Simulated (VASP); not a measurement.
# Mg3SbP (antiperovskite type (invented)) (Pm-3m) in VASP: a series of runs

Runs on Mg3SbP (antiperovskite type (invented)). Level: PBE. Tasks: single point, relaxation of cell and atoms.

Program: VASP 6.6.1. These are calculated values, not measurements. Logs are shortened: lines on timing, memory, paths and dates and some standing lists are left out, and cuts for length are marked.

**1. The cell of the first run**

Symmetry: Pm-3m, No. 221, cubic system. The conventional cell has a = 5.135 Å, b = 5.135 Å, c = 5.135 Å, α = 90.00°, β = 90.00°, γ = 90.00°. Within 4.8 Å of Sb (site symmetry m-3m) lie 12 Mg at 3.63 Å and 8 P at 4.45 Å. Within 3.4 Å of P (site symmetry m-3m) lie 6 Mg at 2.57 Å. Mg (site symmetry 4/mmm) has 2 P at 2.57 Å within 3.4 Å.

**2. Single point, PBE**

Input file INCAR:

```
SYSTEM = Mg3SbP
ALGO     = Normal         ! electronic algorithm
EDIFF    = 1E-6           ! SCF threshold, eV
ENCUT    = 520            ! plane-wave cutoff, eV
GGA      = PE             ! functional
ISIF     = 2              ! what is computed and relaxed
ISMEAR   = 0              ! smearing method
LASPH    = .TRUE.         ! aspherical terms in the spheres
LCHARG   = .FALSE.        ! write CHGCAR
LREAL    = .FALSE.        ! projectors in reciprocal space
LWAVE    = .FALSE.        ! write WAVECAR
NBANDS   = 16             ! bands
NELM     = 80             ! most SCF steps
PREC     = Accurate       ! precision mode
SIGMA    = 0.1            ! smearing width, eV
```

Input file KPOINTS:

```
k-points
0
G
  4 4 4
  0 0 0
```

Input file POSCAR:

```
Mg3SbP
1.0
    5.1352000000      0.0000000000      0.0000000000
    0.0000000000      5.1352000000      0.0000000000
    0.0000000000      0.0000000000      5.1352000000
Sb P Mg
1 1 3
Direct
    0.0000000000      0.0000000000      0.0000000000
    0.5000000000      0.5000000000      0.5000000000
    0.5000000000      0.5000000000      0.0000000000
    0.5000000000      0.0000000000      0.5000000000
    0.0000000000      0.5000000000      0.5000000000
```

Potentials or basis: VASP PAW PBE potentials, release 64 (Sb, P, Mg).

On the command line:

```
> cat potpaw_PBE.64/Sb/POTCAR potpaw_PBE.64/P/POTCAR potpaw_PBE.64/Mg/POTCAR > POTCAR
> mpirun -np 1 vasp_std > vasp.out
```

OUTCAR:

```text
SYSTEM = Mg3SbP
   EDIFF = 1E-6
   ENCUT = 520
   GGA = PE
   ISIF = 2
   ISMEAR = 0
   LASPH = .TRUE.
   LREAL = .FALSE.
   NELM = 80
   PREC = Accurate

 ion  position               nearest neighbor table
   1  0.000  0.000  0.000-   3 3.63   4 3.63   5 3.63   4 3.63   5 3.63   3 3.63   5 3.63   5 3.63
                             3 3.63   4 3.63   4 3.63   3 3.63
   2  0.500  0.500  0.500-   3 2.57   4 2.57   5 2.57   3 2.57   4 2.57   5 2.57
   3  0.500  0.500  0.000-   2 2.57   2 2.57   4 3.63   5 3.63   1 3.63   4 3.63   5 3.63   1 3.63
                             4 3.63   4 3.63   1 3.63   5 3.63   5 3.63   1 3.63
   4  0.500  0.000  0.500-   2 2.57   2 2.57   3 3.63   5 3.63   1 3.63   3 3.63   1 3.63   3 3.63
                             5 3.63   3 3.63   1 3.63   5 3.63   1 3.63   5 3.63
   5  0.000  0.500  0.500-   2 2.57   2 2.57   3 3.63   4 3.63   1 3.63   3 3.63   1 3.63   4 3.63
                             1 3.63   1 3.63   3 3.63   4 3.63   3 3.63   4 3.63

  LATTYP: Found a simple cubic cell.
 ALAT       =     5.1352000000

  Lattice vectors:

 A1 = (   5.1352000000,   0.0000000000,   0.0000000000)
 A2 = (   0.0000000000,   5.1352000000,   0.0000000000)
 A3 = (   0.0000000000,   0.0000000000,   5.1352000000)

Analysis of symmetry for initial positions (statically):
=====================================================================
 Subroutine PRICEL returns:
 Original cell was already a primitive cell.

 Routine SETGRP: Setting up the symmetry group for a
 simple cubic supercell.

 Subroutine GETGRP returns: Found 48 space group operations
 (whereof 48 operations were pure point group operations)
 out of a pool of 48 trial point group operations.

The static configuration has the point symmetry O_h .

Analysis of symmetry for dynamics (positions and initial velocities):
=====================================================================
 Subroutine PRICEL returns:
 Original cell was already a primitive cell.

 Routine SETGRP: Setting up the symmetry group for a
 simple cubic supercell.

 Subroutine GETGRP returns: Found 48 space group operations
 (whereof 48 operations were pure point group operations)
 out of a pool of 48 trial point group operations.

The dynamic configuration has the point symmetry O_h .

 Subroutine INISYM returns: Found 48 space group operations
 (whereof 48 operations are pure point group operations),
 and found     1 'primitive' translations

----------------------------------------------------------------------------------------

                                     Primitive cell

  volume of cell :     135.4167

  direct lattice vectors                    reciprocal lattice vectors
     5.135200000  0.000000000  0.000000000     0.194734382  0.000000000  0.000000000
     0.000000000  5.135200000  0.000000000     0.000000000  0.194734382  0.000000000
     0.000000000  0.000000000  5.135200000     0.000000000  0.000000000  0.194734382

  length of vectors
     5.135200000  5.135200000  5.135200000     0.194734382  0.194734382  0.194734382

  position of ions in fractional coordinates (direct lattice)
     0.000000000  0.000000000  0.000000000
     0.500000000  0.500000000  0.500000000
     0.500000000  0.500000000  0.000000000
     0.500000000  0.000000000  0.500000000
     0.000000000  0.500000000  0.500000000

  ion indices of the primitive-cell ions
   primitive index   ion index
                 1           1
                 2           2
                 3           3
                 4           4
                 5           5

----------------------------------------------------------------------------------------

 KPOINTS: k-points

Automatic generation of k-mesh.
 Grid dimensions read from file:
 generate k-points for:    4    4    4

 Generating k-lattice:

  Cartesian coordinates                     Fractional coordinates (reciprocal lattice)
     0.048683596  0.000000000  0.000000000     0.250000000  0.000000000  0.000000000
     0.000000000  0.048683596  0.000000000     0.000000000  0.250000000  0.000000000
     0.000000000  0.000000000  0.048683596     0.000000000  0.000000000  0.250000000

  Length of vectors
     0.048683596  0.048683596  0.048683596

  Shift w.r.t. Gamma in fractional coordinates (k-lattice)
     0.000000000  0.000000000  0.000000000

 Subroutine IBZKPT returns following result:
 ===========================================

 Found     10 irreducible k-points:

 Following reciprocal coordinates:
            Coordinates               Weight
  0.000000  0.000000  0.000000      1.000000
  0.250000  0.000000  0.000000      6.000000
  0.500000  0.000000  0.000000      3.000000
  0.250000  0.250000  0.000000     12.000000
  0.500000  0.250000  0.000000     12.000000
  0.500000  0.500000  0.000000      3.000000
  0.250000  0.250000  0.250000      8.000000
  0.500000  0.250000  0.250000     12.000000
  0.500000  0.500000  0.250000      6.000000
  0.500000  0.500000  0.500000      1.000000
   k-points           NKPTS =     10   k-points in BZ     NKDIM =     10   number of bands    NBANDS=     16
   number of dos      NEDOS =    301   number of ions     NIONS =      5
   total plane-waves  NPLWV =  64000
   dimension x,y,z NGX =    40 NGY =   40 NGZ =   40
   dimension x,y,z NGXF=    80 NGYF=   80 NGZF=   80
   ions per type =               1   1   3
   NGX,Y,Z   is equivalent  to a cutoff of  12.95, 12.95, 12.95 a.u.
   NGXF,Y,Z  is equivalent  to a cutoff of  25.90, 25.90, 25.90 a.u.
 SYSTEM =  Mg3SbP
   PREC   = accura    normal or accurate (medium, high low for compatibility)
   ISTART =      0    job   : 0-new  1-cont  2-samecut
   ICHARG =      2    charge: 1-file 2-atom 10-const
   ISPIN  =      1    spin polarized calculation?
   LNONCOLLINEAR =      F non collinear calculations
   LSORBIT =      F    spin-orbit coupling
   LASPH  =      T    aspherical Exc in radial PAW
   ENCUT  =  520.0 eV  38.22 Ry    6.18 a.u.   9.55  9.55  9.55*2*pi/ulx,y,z
   NELM   =     80;   NELMIN=  2; NELMDL= -5     # of ELM steps
   EDIFF  = 0.1E-05   stopping-criterion for ELM
   LREAL  =      F    real-space projection
   EDIFFG = 0.1E-04   stopping-criterion for IOM
   NSW    =      0    number of steps for IOM
   IBRION =     -1    ionic relax: 0-MD 1-quasi-New 2-CG
   NFREE  =      0    steps in history (QN), initial steepest desc. (CG)
   ISIF   =      2    stress and relaxation
   ISYM   =      2    0-nonsym 1-usesym 2-fastsym
   POTIM  = 0.5000    time-step for ionic-motion
   TEBEG  =    0.0;   TEEND  =   0.0 temperature during run
   PSTRESS=    0.0 pullay stress
   NELECT =      16.0000    total number of electrons
   NUPDOWN=      -1.0000    fix difference up-down
   EMIN   =  10.00;   EMAX   =-10.00  energy-range for DOS
   EFERMI =   0.00;   METHOD = LEGACY
   ISMEAR =     0;   SIGMA  =   0.10  broadening in eV -4-tet -1-fermi 0-gaus
   EFERMI_NEDOS =   21; number of points for ismear=-14 and -15
   IALGO  =     38    algorithm
   IMIX   =      4    mixing-type and parameters
     AMIX     =   0.40;   BMIX     =  1.00
     AMIX_MAG =   1.60;   BMIX_MAG =  1.00
  volume/ion in A,a.u.               =      27.08       182.77
  Fermi-wavevector in a.u.,A,eV,Ry     =   0.803324  1.518062  8.780242  0.645330
  Thomas-Fermi vector in A             =   1.911170
   LORBIT       =      0    0 simple, 1 ext, 2 COOP (PROOUT), +10 PAW based schemes
   GGA     = PE    functional components
   LHFCALC =     F    Hartree Fock is set to
   AEXX    =    0.0000 exact exchange contribution
   IVDW    =     0    specifies the selected vdW correction
   LEPSILON=     F    determine dielectric tensor
   LRPA    =     F    only Hartree local field effects (RPA)
 non-spin polarized calculation
 Gauss-broadening in eV      SIGMA  =   0.10
  energy-cutoff  :      520.00
  volume of cell :      135.42
 maximum number of plane-waves:      3743
 NGX is ok and might be reduce to    40
   NGX = 19   NGY = 19   NGZ = 19

 number of electron      16.0000000 magnetization

 Free energy of the ion-electron system (eV)
  ---------------------------------------------------
  ext. energy  EPLUGINS =         0.00000000
  ---------------------------------------------------
  free energy    TOTEN  =       -15.36009414 eV

  energy without entropy =      -15.35395135  energy(sigma->0) =      -15.35702275

 E-fermi :   3.2007     XC(G=0):  -8.4214

 val. band max:        3.1992320352   @ k =   0.0000   0.0000   0.0000
 cond. band min:       3.2427945057   @ k =   0.0000   0.0000   0.0000
 fundamental gap:      0.0435624705
 Fermi energy:         3.2006942671

 k-point     1 :       0.0000    0.0000    0.0000
  band No.  band energies     occupation
      1      -7.6185      2.00000
      2      -4.7919      2.00000
      3      -0.2056      2.00000
      4      -0.2056      2.00000
      5      -0.2056      2.00000
      6       3.1924      1.09389
[... 8 lines left out ...]
     15       8.2861      0.00000
     16       8.2861      0.00000

 k-point     2 :       0.2500    0.0000    0.0000
  band No.  band energies     occupation
      1      -7.5171      2.00000
      2      -4.8648      2.00000
      3      -0.5779      2.00000
      4      -0.0601      2.00000
      5      -0.0601      2.00000
      6       1.3700      2.00000
[... 8 lines left out ...]
     15       7.7304      0.00000
     16       8.7722      0.00000

 k-point     3 :       0.5000    0.0000    0.0000
  band No.  band energies     occupation
      1      -7.4032      2.00000
      2      -4.9653      2.00000
      3      -0.6993      2.00000
      4       0.1186      2.00000
      5       0.1186      2.00000
      6       0.5036      2.00000
[... 8 lines left out ...]
     15       7.4187      0.00000
     16       7.4187      0.00000
[... 96 lines left out ...]
 k-point     9 :       0.5000    0.5000    0.2500
  band No.  band energies     occupation
      1      -7.2067      2.00000
      2      -4.5920      2.00000
      3      -1.2880      2.00000
      4      -1.2880      2.00000
      5      -0.4488      2.00000
      6       1.5921      2.00000
[... 8 lines left out ...]
     15       8.6706      0.00000
     16       8.6859      0.00000

 k-point    10 :       0.5000    0.5000    0.5000
  band No.  band energies     occupation
      1      -7.1448      2.00000
      2      -4.4971      2.00000
      3      -0.9495      2.00000
      4      -0.9495      2.00000
      5      -0.9495      2.00000
      6       0.8806      2.00000
[... 8 lines left out ...]
     15       8.8526      0.00000
     16       8.8530      0.00000

------------------------ aborting loop because EDIFF is reached ----------------------------------------

  FORCE on cell =-STRESS in cart. coord.  units (eV):
  Direction    XX          YY          ZZ          XY          YZ          ZX
  --------------------------------------------------------------------------------------
  -------------------------------------------------------------------------------------
  Total       -4.9008757     -4.9008757     -4.9008757      0.0000000      0.0000000     -0.0000000
  in kB      -57.9845350    -57.9845350    -57.9845350      0.0000000      0.0000000     -0.0000000
  external PRESSURE =     -57.9845350 kB  Pullay stress =       0.0000000 kB

 VOLUME and BASIS-vectors are now :
 -----------------------------------------------------------------------------
  energy-cutoff  :      520.00
  volume of cell :      135.42
      direct lattice vectors                 reciprocal lattice vectors
     5.135200000  0.000000000  0.000000000     0.194734382  0.000000000  0.000000000
     0.000000000  5.135200000  0.000000000     0.000000000  0.194734382  0.000000000
     0.000000000  0.000000000  5.135200000     0.000000000  0.000000000  0.194734382

 POSITION                                       TOTAL-FORCE (eV/Angst)
 -----------------------------------------------------------------------------------
      0.00000      0.00000      0.00000         0.000000      0.000000      0.000000
      2.56760      2.56760      2.56760         0.000000      0.000000      0.000000
      2.56760      2.56760      0.00000         0.000000      0.000000      0.000000
      2.56760      0.00000      2.56760         0.000000      0.000000      0.000000
      0.00000      2.56760      2.56760         0.000000      0.000000      0.000000
 -----------------------------------------------------------------------------------
    total drift:                                0.000000      0.000000     -0.000000

  FREE ENERGIE OF THE ION-ELECTRON SYSTEM (eV)
  ---------------------------------------------------
  free  energy   TOTEN  =       -15.3600941381 eV

  energy  without entropy=      -15.3539513546  energy(sigma->0) =      -15.35702275
```

It took 31 s on 1 thread of Intel Xeon Platinum 8488C (Sapphire Rapids), shared host; peak memory 0.25 GiB.

What came out:

* Free energy: -15.3601 eV
* Pressure: -5.8 GPa

Caveat: spin-orbit coupling is left out, which moves the levels of the heavy elements.

(Continued in part 2 of 3.)
